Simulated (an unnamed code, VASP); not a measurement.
# WS2 (armchair WS2 ribbon N=5 bare edges): VASP beside the unnamed code

Wanted: the spread between two codes on one cell, functional and k mesh. The cell is taken from a series of runs on this material, whose earlier steps may have relaxed, scaled, displaced or heated it; both programs get it as it stands.

Calculated with the unnamed code; plane waves, with VASP 6.6.1 beside it; PBE.

## Step 1: Starting point

The cell holds 15 atoms: 5 W and 10 S. Its edges and angles: a = 13.360 Å, b = 10.140 Å, c = 5.461 Å, α = 90.0°, β = 90.0°, γ = 90.0°. Vacuum lies along a and b. The structure's axis is c.

## Step 2: VASP: single point, PBE

A single point takes one fixed geometry, so differences don't come from the geometry; what else differs is listed under the comparison.

Lines of VASP's logs that name or quote its potential files are left out.

Contents of INCAR:

```
SYSTEM = WS2
PREC = Accurate
ENCUT = 520
EDIFF = 1E-06
NELM = 120
ISMEAR = -1
SIGMA = 0.05
LREAL = .FALSE.
ALGO = Normal
GGA = PE
NBANDS = 60
LASPH = .TRUE.
LORBIT = 11
LWAVE = .FALSE.
LCHARG = .FALSE.
ISIF = 2
GGA_COMPAT = .FALSE.
EFERMI = MIDGAP
KPAR = 4
```

Contents of POSCAR:

```
WS2
1.0
   13.3600000000      0.0000000000      0.0000000000
    0.0000000000     10.1400000000      0.0000000000
    0.0000000000      0.0000000000      5.4608327841
W S
5 10
Direct
    0.2811219610      0.5000000000      0.0340123200
    0.5000000000      0.5000000000      0.9842764750
    0.7188780390      0.5000000000      0.0340123200
    0.3722396110      0.5000000000      0.5101422100
    0.6277603890      0.5000000000      0.5101422100
    0.2531765560      0.6577455160      0.3235346310
    0.2531765560      0.3422544840      0.3235346310
    0.5000000000      0.6469952340      0.3357096980
    0.5000000000      0.3530047660      0.3357096980
    0.7468234440      0.6577455160      0.3235346310
    0.7468234440      0.3422544840      0.3235346310
    0.3819076110      0.6614012820      0.8237974680
    0.3819076110      0.3385987180      0.8237974680
    0.6180923890      0.6614012820      0.8237974680
    0.6180923890      0.3385987180      0.8237974680
```

Contents of KPOINTS:

```
Automatic mesh
0
Gamma
1 1 15
0 0 0
```

PAW data sets: W and S (PBE family, release 64).

Started as:

```sh
> mpirun -np 4 vasp_std
```

Numbers of over 12 decimals in the logs are rounded to 6 here.

The program printed:

```text
[banner, memory and clock lines left out]
running    4 mpi-ranks, on    1 nodes
 distrk:  each k-point on    1 cores,    4 groups
 distr:  one band on    1 cores,    1 groups

 POSCAR found type information on POSCAR W S
 POSCAR found :  2 types and      15 ions
 LDA part: xc-table for (Slater+PW92), standard interpolation
 POSCAR, INCAR and KPOINTS ok, starting setup
 FFT: planning ... GRIDC
 FFT: planning ... GRID_SOFT
 FFT: planning ... GRID
 WAVECAR not read
 entering main loop
       N       E                     dE             d eps       ncg     rms          rms(c)
DAV:   1     0.625176285867E+03    0.62518E+03   -0.32442E+04   960   0.116E+03
DAV:   2    -0.244171203861E+02   -0.64959E+03   -0.62355E+03  1404   0.228E+02
DAV:   3    -0.116785845656E+03   -0.92369E+02   -0.91228E+02  1136   0.937E+01
DAV:   4    -0.120076486907E+03   -0.32906E+01   -0.32657E+01  1312   0.197E+01
DAV:   5    -0.120175199885E+03   -0.98713E-01   -0.98444E-01  1416   0.323E+00    0.567E+01
DAV:   6    -0.111925876790E+03    0.82493E+01   -0.37413E+01  1380   0.193E+01    0.260E+01
DAV:   7    -0.111957511850E+03   -0.31635E-01   -0.20277E+01  1392   0.171E+01    0.163E+01
DAV:   8    -0.110575855255E+03    0.13817E+01   -0.65379E+00  1440   0.931E+00    0.590E+00
DAV:   9    -0.110269848530E+03    0.30601E+00   -0.12756E+00  1400   0.509E+00    0.189E+00
DAV:  10    -0.110265031851E+03    0.48167E-02   -0.12849E-01  1176   0.137E+00    0.909E-01
DAV:  11    -0.110260015505E+03    0.50163E-02   -0.27906E-02  1432   0.646E-01    0.650E-01
DAV:  12    -0.110260761223E+03   -0.74572E-03   -0.79046E-03  1312   0.356E-01    0.403E-01
DAV:  13    -0.110260437067E+03    0.32416E-03   -0.35240E-03  1344   0.230E-01    0.122E-01
DAV:  14    -0.110260664472E+03   -0.22741E-03   -0.69482E-04  1216   0.106E-01    0.108E-01
DAV:  15    -0.110260997754E+03   -0.33328E-03   -0.38370E-04  1144   0.667E-02    0.489E-02
DAV:  16    -0.110261298991E+03   -0.30124E-03   -0.10895E-04  1264   0.394E-02    0.286E-02
DAV:  17    -0.110261521431E+03   -0.22244E-03   -0.33701E-05  1224   0.249E-02    0.180E-02
DAV:  18    -0.110261714141E+03   -0.19271E-03   -0.28821E-05  1136   0.191E-02    0.170E-02
DAV:  19    -0.110261796888E+03   -0.82747E-04   -0.11320E-05  1168   0.111E-02    0.631E-03
DAV:  20    -0.110261822752E+03   -0.25863E-04   -0.27576E-06  1064   0.463E-03    0.547E-03
DAV:  21    -0.110261833769E+03   -0.11018E-04   -0.72520E-07   824   0.266E-03    0.305E-03
DAV:  22    -0.110261841360E+03   -0.75908E-05   -0.16960E-06   904   0.263E-03    0.230E-03
DAV:  23    -0.110261841632E+03   -0.27167E-06   -0.16543E-07   784   0.119E-03
   1 F= -.11026184E+03 E0= -.11025929E+03  d E =-.510038E-02
```

Hardware: 4 MPI ranks of Intel Xeon Platinum 8259CL at 2.50GHz (Skylake/Cascade Lake), shared host.

From OUTCAR (step 2):

```text
ion  position               nearest neighbor table
   1  0.281  0.500  0.034-   6 2.28   7 2.28  12 2.41  13 2.41   4 2.87   2 2.94   4 3.11
   2  0.500  0.500  0.984-   8 2.43   9 2.43  12 2.44  13 2.44  14 2.44  15 2.44   1 2.94   3 2.94
                             4 3.10   5 3.10   4 3.34   5 3.34
   3  0.719  0.500  0.034-  10 2.28  11 2.28  14 2.41  15 2.41   5 2.87   2 2.94   5 3.11
   4  0.372  0.500  0.510-  12 2.37  13 2.37   8 2.46   9 2.46   6 2.48   7 2.48   1 2.87   2 3.10
                             1 3.11   2 3.34   5 3.41
   5  0.628  0.500  0.510-  14 2.37  15 2.37   8 2.46   9 2.46  10 2.48  11 2.48   3 2.87   2 3.10
                             3 3.11   2 3.34   4 3.41
   6  0.253  0.658  0.324-   1 2.28   4 2.48
   7  0.253  0.342  0.324-   1 2.28   4 2.48
   8  0.500  0.647  0.336-   2 2.43   4 2.46   5 2.46
   9  0.500  0.353  0.336-   2 2.43   4 2.46   5 2.46
  10  0.747  0.658  0.324-   3 2.28   5 2.48
  11  0.747  0.342  0.324-   3 2.28   5 2.48
  12  0.382  0.661  0.824-   4 2.37   1 2.41   2 2.44
  13  0.382  0.339  0.824-   4 2.37   1 2.41   2 2.44
  14  0.618  0.661  0.824-   5 2.37   3 2.41   2 2.44
  15  0.618  0.339  0.824-   5 2.37   3 2.41   2 2.44

  LATTYP: Found a simple orthorhombic cell.
 ALAT       =     5.4608327841
 B/A-ratio  =     1.8568596404
 C/A-ratio  =     2.4465132935

 Subroutine GETGRP returns: Found  4 space group operations
 (whereof  4 operations were pure point group operations)

The static configuration has the point symmetry C_2v.

 Found      8 irreducible k-points:

   k-points           NKPTS =      8   k-points in BZ     NKDIM =      8   number of bands    NBANDS=     60

   dimension x,y,z NGX =   100 NGY =   80 NGZ =   42
   dimension x,y,z NGXF=   200 NGYF=  160 NGZF=   84

   ENCUT  =  520.0 eV  38.22 Ry    6.18 a.u.  24.84 18.85 10.15*2*pi/ulx,y,z

   NELECT =      90.0000    total number of electrons

 k-points in reciprocal lattice and weights: Automatic mesh
   0.00000000  0.00000000  0.00000000       0.067
   0.00000000  0.00000000  0.06666667       0.133
   0.00000000  0.00000000  0.13333333       0.133
   0.00000000  0.00000000  0.20000000       0.133
   0.00000000  0.00000000  0.26666667       0.133
   0.00000000  0.00000000  0.33333333       0.133
   0.00000000  0.00000000  0.40000000       0.133
   0.00000000  0.00000000  0.46666667       0.133

 average (electrostatic) potential at core
       1 -47.4596       2 -47.3919       3 -47.4596       4 -47.2315       5 -47.2315
       6 -92.3337       7 -92.3337       8 -92.7989       9 -92.7989      10 -92.3337
      11 -92.3337      12 -93.0228      13 -93.0228      14 -93.0228      15 -93.0228

 E-fermi :  -1.0937

 k-point     1 :       0.0000    0.0000    0.0000
  band No.  band energies     occupation
    ...
     41      -1.9927      2.00000
     42      -1.8916      2.00000
     43      -1.8061      2.00000
     44      -1.5470      1.99977
     45      -1.4348      1.99783
     46      -0.9182      0.05816
     47      -0.7123      0.00097
     48      -0.5983      0.00010
     49      -0.5076      0.00002
     50       0.3980      0.00000
    ...

 k-point     2 :       0.0000    0.0000    0.0667
  band No.  band energies     occupation
    ...
     41      -1.9885      2.00000
     42      -1.9116      2.00000
     43      -1.8005      2.00000
     44      -1.5261      1.99965
     45      -1.4211      1.99714
     46      -0.8759      0.02534
     47      -0.7010      0.00078
     48      -0.6043      0.00011
     49      -0.5067      0.00002
     50       0.3765      0.00000
    ...

 k-point     3 :       0.0000    0.0000    0.1333
  band No.  band energies     occupation
    ...
     41      -1.9817      2.00000
     42      -1.9544      2.00000
     43      -1.7819      2.00000
     44      -1.4824      1.99916
     45      -1.4020      1.99581
     46      -0.7610      0.00257
     47      -0.6543      0.00031
     48      -0.6213      0.00016
     49      -0.5030      0.00001
     50       0.3189      0.00000
    ...

  Total       -1.1735982     -0.6445737     -1.3027135      0.0000000      0.0000000      0.0000000
  in kB       -2.5417142     -1.3959821     -2.8213450      0.0000000      0.0000000      0.0000000
  external PRESSURE =      -2.2530138 kB  Pullay stress =       0.0000000 kB

  energy-cutoff  :      520.00
  volume of cell :      739.78
      direct lattice vectors                 reciprocal lattice vectors
    13.360000000  0.000000000  0.000000000     0.074850299  0.000000000  0.000000000
     0.000000000 10.140000000  0.000000000     0.000000000  0.098619329  0.000000000
     0.000000000  0.000000000  5.460832784     0.000000000  0.000000000  0.183122253

 POSITION                                       TOTAL-FORCE (eV/Angst)
 -----------------------------------------------------------------------------------
      3.75579      5.07000      0.18574         0.103177      0.000000      0.028010
      6.68000      5.07000      5.37497         0.000000      0.000000     -0.038165
      9.60421      5.07000      0.18574        -0.103177     -0.000000      0.028010
      4.97312      5.07000      2.78580         0.015583      0.000000     -0.010886
      8.38688      5.07000      2.78580        -0.015583      0.000000     -0.010886
      3.38244      6.66954      1.76677         0.027674     -0.028950     -0.000170
      3.38244      3.47046      1.76677         0.027674      0.028950     -0.000170
      6.68000      6.56053      1.83325         0.000000     -0.065403     -0.001768
      6.68000      3.57947      1.83325         0.000000      0.065403     -0.001768
      9.97756      6.66954      1.76677        -0.027674     -0.028950     -0.000170
      9.97756      3.47046      1.76677        -0.027674      0.028950     -0.000170
      5.10229      6.70661      4.49862         0.008184     -0.051322      0.002033
      5.10229      3.43339      4.49862         0.008184      0.051322      0.002033
      8.25771      6.70661      4.49862        -0.008184     -0.051322      0.002033
      8.25771      3.43339      4.49862        -0.008184      0.051322      0.002033
 -----------------------------------------------------------------------------------
    total drift:                                0.000000     -0.000000     -0.000624

  FREE ENERGIE OF THE ION-ELECTRON SYSTEM (eV)
  ---------------------------------------------------
  free  energy   TOTEN  =      -110.2618416319 eV

  energy  without entropy=     -110.2567412525  energy(sigma->0) =     -110.25929144

 total charge
# of ion       s       p       d       tot
------------------------------------------
    1        0.607   0.614   4.110   5.332
    2        0.564   0.701   4.195   5.460
    3        0.607   0.614   4.110   5.332
    4        0.561   0.675   4.165   5.401
    5        0.561   0.675   4.165   5.401
    6        1.357   2.348   0.000   3.705
    7        1.357   2.348   0.000   3.705
    8        1.360   2.345   0.000   3.706
    9        1.360   2.345   0.000   3.706
   10        1.357   2.348   0.000   3.705
   11        1.357   2.348   0.000   3.705
   12        1.362   2.352   0.000   3.713
   13        1.362   2.352   0.000   3.713
   14        1.362   2.352   0.000   3.713
   15        1.362   2.352   0.000   3.713
--------------------------------------------------
tot         16.493  26.767  20.747  64.007

[... 3 further parts left out ...]
```

This run has no spin polarisation, so a moment on W, if there is one, isn't seen.

## Step 3: unnamed code: single point, PBE

The unnamed code runs on its default PAW (the set named soft_2) files.

The same cell, functional, mesh and smearing now go to the unnamed code, which takes its cutoff from its data sets.

Contents of input.yaml:

```yaml
crystal:
  lattice:
    - [13.36, 0.0, 0.0]
    - [0.0, 10.14, 0.0]
    - [0.0, 0.0, 5.4608327841]
  atoms:
    - { symbol: W, position: [0.281121961, 0.5, 0.03401232] }
    - { symbol: W, position: [0.5, 0.5, 0.984276475] }
    - { symbol: W, position: [0.718878039, 0.5, 0.03401232] }
    - { symbol: S, position: [0.253176556, 0.657745516, 0.323534631] }
    - { symbol: S, position: [0.253176556, 0.342254484, 0.323534631] }
    - { symbol: S, position: [0.5, 0.646995234, 0.335709698] }
    - { symbol: S, position: [0.5, 0.353004766, 0.335709698] }
    - { symbol: S, position: [0.746823444, 0.657745516, 0.323534631] }
    - { symbol: S, position: [0.746823444, 0.342254484, 0.323534631] }
    - { symbol: W, position: [0.372239611, 0.5, 0.51014221] }
    - { symbol: W, position: [0.627760389, 0.5, 0.51014221] }
    - { symbol: S, position: [0.381907611, 0.661401282, 0.823797468] }
    - { symbol: S, position: [0.381907611, 0.338598718, 0.823797468] }
    - { symbol: S, position: [0.618092389, 0.661401282, 0.823797468] }
    - { symbol: S, position: [0.618092389, 0.338598718, 0.823797468] }
kpoints:
  mp_grid: { grid: [1, 1, 15] }
  band_path: { path: ["Γ", Z], npoints: 90 }
scf:
  occupations: { method: fermi_dirac, width: 0.05 }
hamiltonian:
  xc: pbe
output:
  dos: { e_range: [-5, 4] }
  write_potential: true
  write_density: true
  volumetric_format: npy
```

Started as:

```sh
> dft run input.yaml --threads 4 --pin off --max-ram 16384MiB --backend cpu --events-out ev --progress --plain --runs-dir out
```

The program printed:

```text
Engine: dft, x86_64-unknown-linux-gnu
Pseudopotentials: kind: paw
Pseudopotential: W, paw, valence charge 14, recommended cutoff 420 eV (normal), W.paw
Pseudopotential: S, paw, valence charge 6, recommended cutoff 420 eV (normal), S.paw
Functional definition: PBE
  parameter kappa = 0.804
  parameter beta = 0.066725
  exchange = pbe_x(kappa = kappa, mu = beta*pi^2/3)
  correlation = pbe_c(beta = beta)
Crystal: 15 atoms, lattice volume = 739.781 Å³
Basis set: ecut = 420 eV, 14423 PW (Γ)
Bands: 80, of which v1, the nominal top of the filled ones, is band 65 counted from 1 (64 counted from 0)
Symmetry: 4 space group operations
Space group: Pmm2 (ITA 25), of the structure as read, at distance tolerance 9.0e-5 Å
k-points: 8 of 15 (time reversal used)
Non-local potential: W, projectors of the file, l = 0: 3, l = 1: 2, l = 2: 2, l = 3: 1
Non-local potential: S, projectors of the file, l = 0: 2, l = 1: 2, l = 2: 2
PAW form: soft (Blöchl's): semilocal exchange-correlation on the pseudo side does not see the compensation charge
PAW one-centre angular grid: W, 590 points (default); XC on 64 Gauss nodes
PAW one-centre angular grid: S, 110 points (default); XC on 64 Gauss nodes
Initial density: superposition of atomic densities (neutral atoms: chi_scale 0, normalization atom), corrected by the library's trained network
Initial wavefunctions: pseudopotential atomic-orbital guess
Functional: x = pbe(κ = 0.804, μ = 0.219515), c = pbe(β = 0.066725)
SCF iter   1: F=—  HF=-60948.955864 eV  |F-HF|=—  |Δ(HF+E_count)|=         —  Δρ=8.25e-3  dr2=6.50e-1  ethr=1.77e-3  ⟨swp⟩=8.0  Hψ=2886  notcnv=0  defer=5
preconditioner: auto → Resta (q_TF=auto, 2.042 Å⁻¹)  ε∞=4.1  [insulator: Δε(μ)=0.533 eV  Ē_g=7.384 eV  σ=0.050 eV  W_gap=0.98  n_scr=108 (ndim 8)  ℏωp=13.0 eV  f_vac=0.543  D(μ)=0.15/eV (n_scr^D=0)  ε∞_Penn≈4.1  vacuum switching on, ρ_ref=4.0e-3 e/Å³]
SCF iter   2: F=—  HF=-60948.948747 eV  |F-HF|=—  |Δ(HF+E_count)|=   7.12e-3  Δρ=6.11e-3  dr2=6.12e-1  ethr=5.00e-4  ⟨swp⟩=3.0  Hψ=1045  notcnv=0  defer=42
SCF iter   3: F=—  HF=-60948.901859 eV  |F-HF|=—  |Δ(HF+E_count)|=   4.69e-2  Δρ=3.42e-3  dr2=1.24e-1  ethr=4.71e-4  ⟨swp⟩=2.0  Hψ=896  notcnv=0  defer=42
SCF iter   4: F=—  HF=-60948.902803 eV  |F-HF|=—  |Δ(HF+E_count)|=   9.44e-4  Δρ=1.58e-3  dr2=4.00e-2  ethr=9.56e-5  ⟨swp⟩=2.0  Hψ=893  notcnv=0  defer=42
SCF iter   5: F=—  HF=-60948.900195 eV  |F-HF|=—  |Δ(HF+E_count)|=   2.61e-3  Δρ=4.68e-4  dr2=1.82e-3  ethr=3.08e-5  ⟨swp⟩=2.0  Hψ=831  notcnv=0  defer=42
SCF iter   6: F=—  HF=-60948.901051 eV  |F-HF|=—  |Δ(HF+E_count)|=   8.56e-4  Δρ=2.54e-4  dr2=1.23e-3  ethr=1.40e-6  ⟨swp⟩=2.0  Hψ=971  notcnv=0  defer=42
SCF iter   7: F=—  HF=-60948.900957 eV  |F-HF|=—  |Δ(HF+E_count)|=   9.36e-5  Δρ=7.15e-5  dr2=4.74e-5  ethr=9.49e-7  ⟨swp⟩=2.0  Hψ=858  notcnv=0  defer=42
SCF iter   8: F=—  HF=-60948.901002 eV  |F-HF|=—  |Δ(HF+E_count)|=   4.52e-5  Δρ=2.86e-5  dr2=6.05e-6  ethr=3.65e-8  ⟨swp⟩=2.0  Hψ=916  notcnv=0  defer=42
SCF iter   9: F=—  HF=-60948.901008 eV  |F-HF|=—  |Δ(HF+E_count)|=   5.26e-6  Δρ=1.13e-5  dr2=1.66e-6  ethr=4.66e-9  ⟨swp⟩=2.0  Hψ=966  notcnv=0  defer=42
SCF iter  10: F=—  HF=-60948.901008 eV  |F-HF|=—  |Δ(HF+E_count)|=   2.14e-8  Δρ=3.49e-6  dr2=1.04e-7  ethr=1.28e-9  ⟨swp⟩=2.0  Hψ=912  notcnv=0  defer=42
SCF iter  11: F=-60948.901008 eV  HF=-60948.901008 eV  |F-HF|=4.93e-8  |Δ(HF+E_count)|=   6.51e-8  Δρ=1.79e-6  dr2=6.57e-8  ethr=7.69e-11  ⟨swp⟩=10.2  Hψ=1841  notcnv=0
SCF 1 converged in 11 iterations: F = -60948.901008 eV  dr2 = 6.57e-8
  greatest PAW one-centre occupation: 1.000 electrons in one spin orbital (limit 2), on the W atom at site 10 (counted from 0), in its partial waves of l = 0
NSCF: frozen V_eff on 91 k-points
WARN: The output density's exchange-correlation potential varies sharply where the density is thin. Do not read a vacuum level from v_tot or v_xc, or from such a field of the output density. On a cell that repeats whose density bears no net charge and no dipole along the vacuum's axis use v_es (v_loc + v_h of the components); under efield.dipole_correction with no amplitude use v_es + v_field, which holds any externa [...]
SCF converged after 11 iterations
Free energy (F): -60948.901008 eV
Harris-Foulkes:  -60948.901008 eV  (|F-HF|=4.93e-8)
Internal energy: -60948.896192 eV  (E = F + TS)
E sigma→0 (E₀):  -60948.898600 eV
Entropy (-TS):   -0.004816 eV (-0.321 meV/atom)
Fermi energy:    0.834468 eV
--- Per-component energies (eV) ---
  E_band       = -2287.648010
  E_kinetic    = 3314.035091
  E_local      = -32929.654797  (includes V_loc(G=0)·N_el)
  E_nonlocal   = 289.834598
  E_hartree    = 14886.315256
  E_xc         = -2299.369121
  E_vxc        = -2059.292939  (∫ρ·V_xc dr)
  E_paw        = -48815.639116  (= ΣΔE_a)
  E_vpaw       = -675.192572  (= ΣTr[D̂ρ^β])
  E_aug_tail   = -0.000289  (compensation charges beyond the density's cutoff)
  E_ewald      = 4605.582187
  E_smearing   = -0.004816  (= −TS)
  E_closure    = 0.000000  (closes the sum)
  Σ components = -60948.901008   (vs F -60948.901008, Δ=0.00e0)
--- Band table (eV; the first three rows and the last of 8) ---
  k-point 0: bands = [... 61 lower, 0.0349, 0.1121, 0.3773, 0.4939, 1.0123, 1.2211, 1.3444, 1.4316, ... 11 higher]
  k-point 1: bands = [... 61 lower, 0.0151, 0.1176, 0.3983, 0.5071, 1.0550, 1.2327, 1.3385, 1.4325, ... 11 higher]
  k-point 2: bands = [... 61 lower, -0.0275, 0.1358, 0.4421, 0.5251, 1.1707, 1.2801, 1.3215, 1.4362, ... 11 higher]
  k-point 7: bands = [... 61 lower, -0.0898, 0.2673, 0.5250, 0.5545, 1.2413, 1.4572, 1.6260, 1.7183, ... 11 higher]
```

It took 57 s on 4 threads of Intel Xeon Platinum 8375C at 2.90GHz (Ice Lake), shared host; peak memory 3.2 GiB.

## Step 4: Side by side

Known differences besides the potentials themselves: the data sets hold 130 valence electrons in the unnamed code (on its default PAW (the set named soft_2) files) and 90 in VASP; the cutoff is 420 eV in the unnamed code and 520 eV in VASP. Total energies have different zeros and are not compared.

Both answers:

| quantity | unnamed code | VASP | difference |
| --- | --- | --- | --- |
| gap on the k mesh (eV) | 0.449 | 0.443 | +0.006 |

A gap on the mesh is an upper bound, since the band edges may lie between its points; neither run holds spin-orbit coupling, which can move the band edges of a compound of W.

## Step 5: What came out

* difference in gap on the k mesh (single point, PBE): 0.0062 eV

**Reading.** The difference in gap on the k mesh is 0.0062 eV (single point, PBE), within the 0.08 eV picked in this series as the mark of a large difference. The data sets hold unlike numbers of valence electrons (130 in the unnamed code and 90 in VASP), so part of the differences may come from the potentials. VASP runs on this material, other cells and data sets included, that failed, so that no pair exists: relaxation of the atoms, PBE (timeout). 1 further pair of this series is not shown here. Such differences can come from data sets, numerical settings and the points named under the comparisons, not from the functional's error against experiment.

[Lines on the potential files, build, host, timing and source positions are cut from VASP's logs without a mark.]

[Logs are printed without paths, hosts, clocks, repeated set-up lines and the standing remarks that a program may print on its own settings, such as how far it seeks lower states.]

[Hosts, paths, dates, database ids (printed as entryN), source tags and the programs' standing remarks are cut or masked in the printed files.]

[VASP runs that did not converge can be left out without a line of their own.]
